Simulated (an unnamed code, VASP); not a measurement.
# GaAs (F-43m) in two plane-wave programs

One calculation is typed for both programs; each brings its own data sets. How far apart do they land? The cell is taken from a series of runs on this material, whose earlier steps may have relaxed, scaled, displaced or heated it; both programs get it as it stands.

Method: plane waves, with VASP 6.6.1 beside it; HSE06, in the unnamed code.

## 1. Starting point

Symmetry: F-43m, No. 216, cubic system. The conventional cell has a = 5.660 Å, b = 5.660 Å, c = 5.660 Å, α = 90.00°, β = 90.00°, γ = 90.00°. Nearest to Ga lie 4 As at 2.45 Å. As has 4 Ga at 2.45 Å nearest. Farther neighbours are not listed.

## 2. The unnamed code: single point, HSE06

The unnamed code runs on its PAW soft_1 files.

A single point takes one fixed geometry, so differences don't come from the geometry; what else differs is listed under the comparison.

Input file input.yaml:

```yaml
crystal:
  lattice:
    - [0.0, 2.83, 2.83]
    - [2.83, 0.0, 2.83]
    - [2.83, 2.83, 0.0]
  atoms:
    - { symbol: Ga, position: [0.0, 0.0, 0.0] }
    - { symbol: As, position: [0.25, 0.25, 0.25] }
basis:
  ecutwfc: 420.0
  ecutrho_ratio: 4
  xc_grid: 2
  fft_grid_basis: typed
  precision: f64
kpoints:
  mp_grid: { grid: [3, 3, 3] }
  band_path: { path: [VBM, CBM], npoints: 1 }
hamiltonian:
  xc: hse06
  pseudopotentials:
    kind: paw
    paw:
      folder: soft_1
      Ga: "soft_1/Ga.paw"
      As: "soft_1/As.paw"
scf:
  max_iter: 100
  occupations: { method: fermi_dirac, width: 0.01 }
output:
  forces: true
checkpoint:
  write: "../host.hyb.run"
  compress: false
  write_wavefunctions: true
  write_every: 100000
```

The run is started by

```console
$ dft run input.yaml --threads 32 --pin off --max-ram 84787MiB --backend cuda --events-out ev --progress --plain --runs-dir out --max-vram 78GiB
```

Numbers of over 12 decimals in the logs are rounded to 6 here.

The program printed:

```text
exact exchange: scf.exx.singularity resolves to wigner_seitz, which cuts the screened interaction at the faces of the exchange supercell's Wigner-Seitz cell, so that each pair interacts once, at the shortest of its separations (the periodic images that this leaves out come, for a point-like exchange hole, to about 0.001 eV on a filled level). The cut falls within the interaction's reach, and what an exchange supercel
Engine: dft, aarch64-unknown-linux-gnu
Pseudopotentials: kind: paw
Pseudopotential: Ga, paw, valence charge 13, recommended cutoff 420 eV (normal), soft_1/Ga.paw
Pseudopotential: As, paw, valence charge 15, recommended cutoff 420 eV (normal), soft_1/As.paw
Functional definition: HSE06
  parameter a = 0.25
  parameter omega = 0.11/bohr
  exchange = pbe_x - a*pbe_x_sr(omega) + a*exact_x_sr(omega)
  correlation = pbe_c
[...]
Crystal: 2 atoms, lattice volume = 45.330 Å³
Basis set: ecut = 420 eV, 893 PW (Γ), exchange–correlation on 54×54×54 points (8 copies of the dense FFT grid, shifted against one another)
Bands: 18, of which v1, the nominal top of the filled ones, is band 14 counted from 1 (13 counted from 0)
Symmetry: 24 space group operations
Space group: F-43m (ITA 216), of the structure as read, at distance tolerance 3.6e-5 Å
k-points: 4 of 27 (time reversal used)
Non-local potential: Ga, projectors of the file, l = 0: 2, l = 1: 2, l = 2: 3, l = 3: 1
Non-local potential: As, projectors of the file, l = 0: 2, l = 1: 2, l = 2: 3, l = 3: 1
PAW form: soft (Blöchl's): semilocal exchange-correlation on the pseudo side does not see the compensation charge
PAW frozen core: Ga, regenerated for the run's functional, and the local potential with it (the file was generated under x = pbe(κ = 0.804, μ = 0.219515), c = pbe(β = 0.066725))
PAW frozen core: As, regenerated for the run's functional, and the local potential with it (the file was generated under x = pbe(κ = 0.804, μ = 0.219515), c = pbe(β = 0.066725))
PAW one-centre angular grid: Ga, 590 points (default); XC on 64 Gauss nodes
PAW one-centre angular grid: As, 590 points (default); XC on 64 Gauss nodes
Initial density: superposition of atomic densities (chi_scale 0.1, normalization cell, long waves kept (reshape's long-wave potential 0.00 eV rms))
Initial wavefunctions: pseudopotential atomic-orbital guess
[...]
Functional: x = pbe(κ = 0.804, μ = 0.219515), c = pbe(β = 0.066725), warm-up for x = pbe(κ = 0.804, μ = 0.219515) + 0.25 (exact − pbe) at short range (hse, ω = 0.207870 Å⁻¹), c = pbe(β = 0.066725); HSE06 as pw.x's `hse` composes it (authors' and Libxc's form: `xc: wpbeh`)
SCF iter   1: F=—  HF=-8639.286856 eV  |Δ(HF+E_count)|=         —  Δρ=4.83e-2  dr2=5.78e-1  Hψ=188
preconditioner: auto → none  [insulator: Δε(μ)=0.494 eV  Ē_g=15.868 eV  σ=0.010 eV  W_gap=1.00  n_scr=14 (ndim 8)  ℏωp=23.4 eV  f_vac=0.001  D(μ)=0.00/eV (n_scr^D=0)]
SCF iter   2: F=—  HF=-8639.286582 eV  |Δ(HF+E_count)|=   2.74e-4  Δρ=2.23e-2  dr2=1.39e-1  Hψ=184
[...]
SCF iter   6: F=-8639.274277 eV  HF=-8639.274281 eV  |Δ(HF+E_count)|=   1.13e-5  Δρ=9.43e-5  dr2=6.05e-6  Hψ=189
SCF 1 stopped early in 6 iterations: F = -8639.274277 eV  dr2 = 6.05e-6
  greatest PAW one-centre occupation: 0.999 electrons in one spin orbital (limit 2), on the As atom at site 1 (counted from 0), in its partial waves of l = 2
[...]
Exchange kernel: α = 0.2500, screened, ω = 0.2079 Å⁻¹, Wigner–Seitz truncation, v(0) = 949.2335 eV·Å³, q-mesh 3×3×3, nearest image of the exchange supercell L = 12.01 Å, pair-density grid 15×15×15, without the augmentation charges, whose exchange is taken in its separable form by FFT convolution over the k-point mesh (sized by the pseudopotential files, 24×24×24 at the most), smooth part of the exact exchange by dens
Frozen-core exchange: fock
SCF iter   1: F=—  HF=-8641.097335 eV  |Δ(HF+E_count)|=         —  Δρ=1.38e-2  dr2=3.35e-2  Hψ=396
preconditioner: auto → none  [insulator: Δε(μ)=1.447 eV  Ē_g=18.413 eV  σ=0.010 eV  W_gap=1.00  n_scr=14 (ndim 8)  ℏωp=23.4 eV  f_vac=0.113  D(μ)=0.00/eV (n_scr^D=0)]
SCF iter   2: F=—  HF=-8641.078140 eV  |Δ(HF+E_count)|=   1.92e-2  Δρ=2.71e-3  dr2=6.59e-3  Hψ=320
[...]
SCF iter   6: F=-8641.085712 eV  HF=-8641.085716 eV  |Δ(HF+E_count)|=   1.15e-4  Δρ=1.55e-4  dr2=6.34e-6  Hψ=260
SCF 2 stopped early in 6 iterations: F = -8641.085712 eV  dr2 = 6.34e-6
hybrid outer 1: dexx = +1.026e-2 eV, tail = 7.33e-5 eV
[...]
Exchange kernel: α = 0.2500, screened, ω = 0.2079 Å⁻¹, Wigner–Seitz truncation, v(0) = 949.2335 eV·Å³, q-mesh 3×3×3, nearest image of the exchange supercell L = 12.01 Å, pair-density grid 15×15×15, without the augmentation charges, whose exchange is taken in its separable form by FFT convolution over the k-point mesh (sized by the pseudopotential files, 24×24×24 at the most), smooth part of the exact exchange by dens
Frozen-core exchange: fock
SCF iter   1: F=—  HF=-8641.085823 eV  |Δ(HF+E_count)|=         —  Δρ=7.25e-5  dr2=1.03e-6  Hψ=166
[...]
SCF iter   2: F=—  HF=-8641.085826 eV  |Δ(HF+E_count)|=   2.53e-6  Δρ=3.75e-5  dr2=6.63e-7  Hψ=251
SCF iter   3: F=-8641.085826 eV  HF=-8641.085826 eV  |Δ(HF+E_count)|=   1.73e-7  Δρ=1.41e-5  dr2=6.21e-8  Hψ=140
SCF 3 converged in 3 iterations: F = -8641.085826 eV  dr2 = 6.21e-8
  Residual-converged pass: ⟨swp⟩=3.2  Hψ=186  notcnv=0  max |occ|·‖R‖ = 6.5e-6 eV (tolerance 6.7e-6 eV)  dr2=6.13e-8  dr2_onsite=9.79e-9  max |Δocc| = 0.0e0
hybrid outer 2: dexx = +1.381e-6 eV, tail = 1.72e-7 eV, Δε = 3.18e-3 eV (about 2.29e-4 eV left of the loop's levels)
[...]
NSCF: frozen V_eff on 16 k-points, pencils in batches of 32, up to order 80
[...]
NSCF: frozen V_eff on 16 k-points, pencils in batches of 32, up to order 80
[...]
NSCF: frozen V_eff on 16 k-points, pencils in batches of 32, up to order 80
[...]
NSCF: frozen V_eff on 13 k-points, pencils in batches of 32, up to order 80
[...]
NSCF: frozen V_eff on 5 k-points
[...]
NSCF: frozen V_eff on 7 k-points
[...]
NSCF: frozen V_eff on 2 k-points
[...]
NSCF: frozen V_eff on 2 k-points
[...]
NSCF: frozen V_eff on 2 k-points
[...]
NSCF: frozen V_eff on 2 k-points
[...]
NSCF: frozen V_eff on 2 k-points
hybrid SCF converged: 2 outer / 9 inner (+6 warm-up), last move |dexx| = 1.38e-6 eV, tail = 1.72e-7 eV
Stability not checked: this state was not tested for a lower state beside it, because the functional holds exact exchange (a hybrid, or Hartree-Fock), whose exchange loop this test does not read (fock_operator; see scf.lower_state_search)
Free energy (F): -8641.085826 eV
Frozen-core exchange: fock
Harris-Foulkes:  -8641.085826 eV  (|F-HF|=2.61e-8)
Internal energy: -8641.085826 eV  (E = F + TS)
E sigma→0 (E₀):  -8641.085826 eV
Fermi energy:    8.282123 eV
--- Per-component energies (eV) ---
  E_band       = -392.539868
  E_kinetic    = 209.340629
  E_local      = -3670.199891  (includes V_loc(G=0)·N_el)
  E_nonlocal   = -485.770174
  E_hartree    = 2145.142273
  E_xc         = -107.982966
  E_vxc        = -104.160424  (∫ρ·V_xc dr)
  E_exx        = -109.486162  (= α·E_x^exact, valence–valence)
  E_paw        = -3925.757370  (= ΣΔE_a)
  E_vpaw       = -413.051995  (= ΣTr[D̂ρ^β])
  E_aug_tail   = -0.000253  (compensation charges beyond the density's cutoff)
  E_ewald      = -2695.723902
  E_core_change = -0.647986  (= ΣΔE_core)
  E_smearing   = -0.000000  (= −TS)
  E_closure    = -0.000024  (closes the sum)
  Σ components = -8641.085826   (vs F -8641.085826, Δ=0.00e0)
--- Forces (eV/Å), atoms counted from 1 ---
  atom   1  Ga    -0.00000000     0.00000000     0.00000000
  atom   2  As    -0.00000000     0.00000000    -0.00000000
  max |Σ_I F_I| component: 3.12e-17 eV/Å
--- Band table (eV) ---
  k-point 0: bands = [... 10 lower, -6.3404, 7.5104, 7.5104, 7.5104, 9.0429, 12.0611]
  k-point 1: bands = [... 10 lower, -5.0992, 1.7796, 6.5229, 6.5229, 9.5904, 13.0665]
  k-point 2: bands = [... 10 lower, -4.6422, 1.8316, 5.1218, 5.1218, 9.7935, 10.9416]
  k-point 3: bands = [... 10 lower, -3.8112, 0.5793, 3.2896, 5.4152, 10.5191, 14.4257]
  guard bands above this table: 2 of the run's 18 bands. The solve was not asked for them (output.publish_guard_bands: true or output.eigenvalues: true publishes all)
```

It took 11 s on 1 × NVIDIA GB200 (shared by up to 2 runs) with 32 threads of Arm Neoverse V2, shared host; peak memory 1.2 GiB.

In the SCF lines HF is the Harris–Foulkes energy and dr2 the Hartree energy of the density residual, in eV; the loop may stop once dr2 is under the threshold and the program's other checks hold. Hψ counts applications of the Hamiltonian.

## 3. VASP: single point, HSE06

The same cell, functional, mesh and smearing now go to VASP, with its own data sets.

Lines of VASP's logs that name or quote its potential files are left out.

The run reads the wave functions of an earlier VASP run, which isn't shown here.

Input file INCAR:

```
SYSTEM = GaAs
PREC = Accurate
ENCUT = 400
EDIFF = 1E-06
NELM = 100
ISMEAR = -1
SIGMA = 0.01
LREAL = .FALSE.
ALGO = Normal
LHFCALC = .TRUE.
AEXX = 0.25
GGA = PE
HFSCREEN = 0.208
LASPH = .TRUE.
NBANDS = 15
PRECFOCK = Fast
LORBIT = 11
LWAVE = .FALSE.
LCHARG = .FALSE.
KPAR = 2
NCORE = 2
ISIF = 2
```

Input file POSCAR:

```
GaAs
1.0
    0.0000000000      2.8300000000      2.8300000000
    2.8300000000      0.0000000000      2.8300000000
    2.8300000000      2.8300000000      0.0000000000
Ga As
1 1
Direct
    0.0000000000      0.0000000000      0.0000000000
    0.2500000000      0.2500000000      0.2500000000
```

Input file KPOINTS:

```
Automatic mesh
0
Gamma
3 3 3
0 0 0
```

The projector-augmented-wave data sets are Ga_d and As (PBE family, release 64).

The run is started by

```console
$ mpirun -np 4 vasp_std
```

The program printed:

```text
[banner, memory and clock lines left out]
running    4 mpi-ranks, on    1 nodes
 distrk:  each k-point on    2 cores,    2 groups
 distr:  one band on    2 cores,    1 groups

 POSCAR found type information on POSCAR GaAs
 POSCAR found :  2 types and       2 ions
 LDA part: xc-table for (Slater+PW92), standard interpolation
 found WAVECAR, reading the header
 POSCAR, INCAR and KPOINTS ok, starting setup
 FFT: planning ... GRIDC
 FFT: planning ... GRID_SOFT
 FFT: planning ... GRID
 reading WAVECAR
 the WAVECAR file was read successfully
 initial charge from wavefunction
 entering main loop
       N       E                     dE             d eps       ncg     rms          rms(c)
DAV:   1    -0.934716536633E+01   -0.93472E+01   -0.70056E-01   180   0.161E+01    0.230E+00
DAV:   2    -0.934387558573E+01    0.32898E-02   -0.52696E-02   172   0.355E+00    0.159E+00
DAV:   3    -0.934180110338E+01    0.20745E-02   -0.51696E-03   148   0.124E+00    0.935E-01
DAV:   4    -0.934129307575E+01    0.50803E-03   -0.74495E-04   156   0.305E-01    0.528E-01
DAV:   5    -0.934114834130E+01    0.14473E-03   -0.12999E-04   120   0.928E-02    0.304E-01
DAV:   6    -0.934110788134E+01    0.40460E-04   -0.27186E-05   149   0.442E-02    0.172E-01
DAV:   7    -0.934109401038E+01    0.13871E-04   -0.53258E-06   120   0.212E-02    0.971E-02
DAV:   8    -0.934108847252E+01    0.55379E-05   -0.17488E-06   120   0.106E-02    0.537E-02
DAV:   9    -0.934108718311E+01    0.12894E-05   -0.60089E-07    60   0.543E-03    0.299E-02
DAV:  10    -0.934108684167E+01    0.34143E-06   -0.31059E-07    60   0.418E-03
   1 F= -.93410868E+01 E0= -.93410868E+01  d E =-.212548E-14
```

From OUTCAR (step 3):

```text
ion  position               nearest neighbor table
   1  0.000  0.000  0.000-   2 2.45   2 2.45   2 2.45   2 2.45
   2  0.250  0.250  0.250-   1 2.45   1 2.45   1 2.45   1 2.45

  LATTYP: Found a face centered cubic cell.
 ALAT       =     5.6600000000

 Subroutine GETGRP returns: Found 24 space group operations
 (whereof 24 operations were pure point group operations)

The static configuration has the point symmetry T_d .

 Found      4 irreducible k-points:

   k-points           NKPTS =      4   k-points in BZ     NKDIM =     27   number of bands    NBANDS=     15

   dimension x,y,z NGX =    28 NGY =   28 NGZ =   28
   dimension x,y,z NGXF=    56 NGYF=   56 NGZF=   56

   ENCUT  =  400.0 eV  29.40 Ry    5.42 a.u.   6.53  6.53  6.53*2*pi/ulx,y,z

   NELECT =      18.0000    total number of electrons

 k-points in reciprocal lattice and weights: Automatic mesh
   0.00000000  0.00000000  0.00000000       0.037
   0.33333333  0.00000000  0.00000000       0.296
   0.33333333  0.33333333  0.00000000       0.222
  -0.33333333  0.33333333  0.00000000       0.444

  exchange ACFDT corr.  =         0.00000000  see jH, gK, PRB 81, 115126

 average (electrostatic) potential at core
       1 -59.4604       2 -46.3744

 E-fermi :   3.8218

 k-point     1 :       0.0000    0.0000    0.0000
  band No.  band energies     occupation
    ...
      5     -13.8179      2.00000
      6     -10.3426      2.00000
      7       3.5104      2.00000
      8       3.5104      2.00000
      9       3.5104      2.00000
     10       5.0477      0.00000
     11       8.0743      0.00000
     12       8.0743      0.00000
     13       8.0743      0.00000
     14      12.1592      0.00000
    ...

 k-point     2 :       0.3333    0.0000    0.0000
  band No.  band energies     occupation
    ...
      5     -13.8165      2.00000
      6      -9.1037      2.00000
      7      -2.2076      2.00000
      8       2.5279      2.00000
      9       2.5279      2.00000
     10       5.6028      0.00000
     11       9.0756      0.00000
     12       9.0756      0.00000
     13      11.8275      0.00000
     14      13.3011      0.00000
    ...

 k-point     3 :       0.3333    0.3333    0.0000
  band No.  band energies     occupation
    ...
      5     -13.8094      2.00000
      6      -8.6477      2.00000
      7      -2.1591      2.00000
      8       1.1328      2.00000
      9       1.1328      2.00000
     10       5.8121      0.00000
     11       6.9562      0.00000
     12      12.6612      0.00000
     13      12.6612      0.00000
     14      13.3014      0.00000
    ...

  Total        0.4821319      0.4821319      0.4821319      0.0000000     -0.0000000     -0.0000000
  in kB       17.0406894     17.0406894     17.0406894      0.0000000     -0.0000000     -0.0000000
  external PRESSURE =      17.0406894 kB  Pullay stress =       0.0000000 kB

  energy-cutoff  :      400.00
  volume of cell :       45.33
      direct lattice vectors                 reciprocal lattice vectors
     0.000000000  2.830000000  2.830000000    -0.176678445  0.176678445  0.176678445
     2.830000000  0.000000000  2.830000000     0.176678445 -0.176678445  0.176678445
     2.830000000  2.830000000  0.000000000     0.176678445  0.176678445 -0.176678445

 POSITION                                       TOTAL-FORCE (eV/Angst)
 -----------------------------------------------------------------------------------
      0.00000      0.00000      0.00000        -0.000000      0.000000      0.000000
      1.41500      1.41500      1.41500         0.000000     -0.000000     -0.000000
 -----------------------------------------------------------------------------------
    total drift:                               -0.000065     -0.000067     -0.000015

  FREE ENERGIE OF THE ION-ELECTRON SYSTEM (eV)
  ---------------------------------------------------
  free  energy   TOTEN  =        -9.3410868417 eV

  energy  without entropy=       -9.3410868417  energy(sigma->0) =       -9.34108684

 total charge
# of ion       s       p       d       tot
------------------------------------------
    1        0.801   0.823  10.015  11.639
    2        1.186   1.709   0.029   2.925
--------------------------------------------------
tot          1.987   2.532  10.044  14.564

[... 1 further part left out ...]
```

The k-mesh is coarse for exact exchange; levels may shift by about 0.1 eV on a finer one.

## 4. Comparison

Known differences besides the potentials themselves: exact exchange at q = 0 is treated differently, which shows on coarse meshes; VASP keeps PBE cores, the unnamed code makes them for the functional; the data sets hold 28 valence electrons in the unnamed code (on its PAW soft_1 files) and 18 in VASP; the cutoff is 420 eV in the unnamed code and 400 eV in VASP; VASP takes a coarser grid for exact exchange (PRECFOCK = Fast). Total energies have different zeros and are not compared.

The two programs side by side:

| quantity | unnamed code | VASP | difference |
| --- | --- | --- | --- |
| gap on the k mesh (eV) | 1.533 | 1.537 | -0.005 |

A gap on the mesh is an upper bound, since the band edges may lie between its points.

## 5. Summary of results

```
difference in gap on the k mesh (single point, HSE06) : -0.0047 eV
```

**Reading.** The difference in gap on the k mesh is -0.0047 eV (single point, HSE06), within the 0.08 eV picked in this series as the mark of a large difference. The data sets hold unlike numbers of valence electrons (28 in the unnamed code and 18 in VASP), so part of the differences may come from the potentials. Such differences can come from data sets, numerical settings and the points named under the comparisons, not from the functional's error against experiment.

[Lines on the potential files, build, host, timing and source positions are cut from VASP's logs without a mark.]

[Logs are printed without paths, hosts, clocks, repeated set-up lines and the standing remarks that a program may print on its own settings, such as how far it seeks lower states.]

[Hosts, paths, dates, database ids (printed as entryN), source tags and the programs' standing remarks are cut or masked in the printed files.]

[VASP runs that did not converge can be left out without a line of their own.]
